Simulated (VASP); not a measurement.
These are PBE GGA with spin-orbit coupling, VASP's PBE PAW potentials (set 64) (plane waves; VASP) values and carry that method's errors.

A VASP calculation is set up with these files.

**INCAR**
```
ENCUT  =  300
PREC  =  Accurate
LREAL  =  .FALSE.   ! projection in real space or not
ALGO  =  Normal
LNONCOLLINEAR  =  .TRUE.
NELM  =  100
SYSTEM  =  Sn
LSORBIT  =  .TRUE.
SIGMA  =  0.05   ! width (eV)
LCHARG  =  .FALSE.
EDIFF  =  1E-6
LASPH  =  .TRUE.   ! aspherical one-centre terms
GGA  =  PE
LORBIT  =  11
ISIF  =  2   ! forces and stress, cell fixed
LMAXMIX  =  4
GGA_COMPAT  =  .FALSE.
MAGMOM  =  0.0 0.0 0.0 0.0 0.0 0.0
LWAVE  =  .FALSE.
ISMEAR  =  0   ! Gaussian
```

### POSCAR
```
Sn
2.9951210
 -1.0000000000   1.0000000000   0.5439536500
  1.0000000000  -1.0000000000   0.5439536500
  1.0000000000   1.0000000000  -0.5439536500
Sn
2
Cartesian
  0.0000000000   1.0000000000   0.2719768250
  0.0000000000   0.0000000000   0.0000000000
```

**KPOINTS**
```
K-points
0
gamma
8 8 8
0 0 0
```

POTCAR, in this order: Sn_d (PBE.64 set). Program: vasp_ncl.

Output of the run:

File OUTCAR:
```
 ion  position               nearest neighbor table
   1  0.750  0.250  0.500-   2 3.10   2 3.10   2 3.10   2 3.10
   2  0.000  0.000  0.000-   1 3.10   1 3.10   1 3.10   1 3.10
  LATTYP: Found a body centered tetragonal cell.
 ALAT       =     5.9902420000
 C/A-ratio  =     0.5439536500
 Subroutine PRICEL returns:
 Original cell was already a primitive cell.
 Subroutine GETGRP returns: Found 16 space group operations
The static configuration has the point symmetry D_2d.
 The point group associated with its full space group is D_4h.
The dynamic configuration has the point symmetry D_2d.
The overall configuration has the point symmetry D_2d.
 Subroutine INISYM returns: Found 16 space group operations
 Subroutine IBZKPT returns following result:
 Found     59 irreducible k-points:

 Following reciprocal coordinates:
            Coordinates               Weight
  0.000000  0.000000  0.000000      1.000000
  0.125000  0.000000 -0.000000      8.000000
  0.250000  0.000000 -0.000000      8.000000
  0.375000  0.000000 -0.000000      8.000000
  0.500000  0.000000 -0.000000      4.000000
  0.125000  0.125000 -0.000000      8.000000
  0.250000  0.125000 -0.000000     16.000000
  0.375000  0.125000 -0.000000     16.000000
  0.500000  0.125000 -0.000000     16.000000
 -0.375000  0.125000  0.000000     16.000000
 -0.250000  0.125000  0.000000     16.000000
 -0.125000  0.125000  0.000000      4.000000
  0.250000  0.250000 -0.000000      8.000000
  0.375000  0.250000 -0.000000     16.000000
  0.500000  0.250000 -0.000000     16.000000
 -0.375000  0.250000  0.000000     16.000000
 -0.250000  0.250000  0.000000      4.000000
  0.375000  0.375000 -0.000000      8.000000
  0.500000  0.375000 -0.000000     16.000000
 -0.375000  0.375000  0.000000      4.000000
  0.500000  0.500000 -0.000000      2.000000
...
```

**OSZICAR**
```
       N       E                     dE             d eps       ncg     rms          rms(c)
DAV:   1     0.235379486635E+03    0.23538E+03   -0.10560E+04  4316   0.175E+03
DAV:   2     0.223218553345E+02   -0.21306E+03   -0.20954E+03  4284   0.465E+02
DAV:   3    -0.653129097908E+01   -0.28853E+02   -0.28472E+02  4980   0.169E+02
DAV:   4    -0.767738482670E+01   -0.11461E+01   -0.11310E+01  4804   0.377E+01
DAV:   5    -0.771345833501E+01   -0.36074E-01   -0.36063E-01  6060   0.585E+00    0.218E+00
DAV:   6    -0.770330655062E+01    0.10152E-01   -0.25269E-02  5156   0.235E+00    0.125E+00
DAV:   7    -0.770085569323E+01    0.24509E-02   -0.91993E-03  5060   0.132E+00    0.740E-01
DAV:   8    -0.770096852895E+01   -0.11284E-03   -0.14374E-03  4976   0.424E-01    0.876E-02
DAV:   9    -0.770098039089E+01   -0.11862E-04   -0.56493E-04  4928   0.380E-01    0.221E-02
DAV:  10    -0.770098111417E+01   -0.72328E-06   -0.14472E-05  4892   0.486E-02    0.795E-03
DAV:  11    -0.770098045013E+01    0.66404E-06   -0.25641E-06  4040   0.200E-02
   1 F= -.77009805E+01 E0= -.77001702E+01  d E =-.162047E-02  mag=     0.0000     0.0000    -0.0000
```

**OUTCAR**
```
------------------------ aborting loop because EDIFF is reached ----------------------------------------
  FORCE on cell =-STRESS in cart. coord.  units (eV):
  Direction    XX          YY          ZZ          XY          YZ          ZX
  --------------------------------------------------------------------------------------
  Total       -0.7037739     -0.7037739     -0.3042100      0.0000000     -0.0000000      0.0000000
  in kB      -19.2876247    -19.2876247     -8.3371779      0.0000000     -0.0000000      0.0000000
  external PRESSURE =     -15.6374757 kB  Pullay stress =       0.0000000 kB
  volume of cell :       58.46
      direct lattice vectors                 reciprocal lattice vectors
    -2.995121000  2.995121000  1.629207000     0.000000000  0.166938164  0.306897773
     2.995121000 -2.995121000  1.629207000     0.166938164  0.000000000  0.306897773
     2.995121000  2.995121000 -1.629207000     0.166938164  0.166938164  0.000000000
 POSITION                                       TOTAL-FORCE (eV/Angst)
 -----------------------------------------------------------------------------------
      0.00000      2.99512      0.81460        -0.000000      0.000000     -0.000000
      0.00000      0.00000      0.00000         0.000000     -0.000000      0.000000
 -----------------------------------------------------------------------------------
    total drift:                               -0.000000      0.000000      0.000000
  FREE ENERGIE OF THE ION-ELECTRON SYSTEM (eV)
  ---------------------------------------------------
  free  energy   TOTEN  =        -7.7009804501 eV

  energy  without entropy=       -7.6993599788  energy(sigma->0) =       -7.70017021

 total charge

# of ion       s       p       d       tot
------------------------------------------
    1        1.247   0.958   9.959  12.164
    2        1.247   0.958   9.959  12.164
--------------------------------------------------
tot          2.495   1.916  19.917  24.328

 magnetization (x)

# of ion       s       p       d       tot
------------------------------------------
    1        0.000   0.000   0.000   0.000
    2        0.000   0.000   0.000   0.000
--------------------------------------------------
tot          0.000   0.000   0.000   0.000

 magnetization (y)

# of ion       s       p       d       tot
------------------------------------------
    1        0.000  -0.000   0.000   0.000
    2        0.000  -0.000   0.000  -0.000
--------------------------------------------------
tot          0.000  -0.000   0.000  -0.000

 magnetization (z)

# of ion       s       p       d       tot
------------------------------------------
    1       -0.000  -0.000  -0.000  -0.000
    2        0.000   0.000  -0.000   0.000
--------------------------------------------------
tot          0.000   0.000  -0.000   0.000

 Ion:    1  E_soc:     -0.1125615

 Ion:    2  E_soc:     -0.1125615
```
(Selected blocks of OUTCAR.)

At this cut-off the stress carries a Pulay error, which pulls relaxed volumes low.

The structure is β-tin (I4_1/amd), from a computed database's Sn entry with the cell scaled, so the negative pressure is that of a stretched cell, not of tin at equilibrium; how the phase stands against other phases isn't given here. The cell was not relaxed at this level. The run is one of a series of settings (GGA_COMPAT = .FALSE., LNONCOLLINEAR = .TRUE., LSORBIT = .TRUE., MAGMOM = 0.0 0.0 0.0 0.0 0.0 0.0, program vasp_ncl against the base run), some of them coarse on purpose.
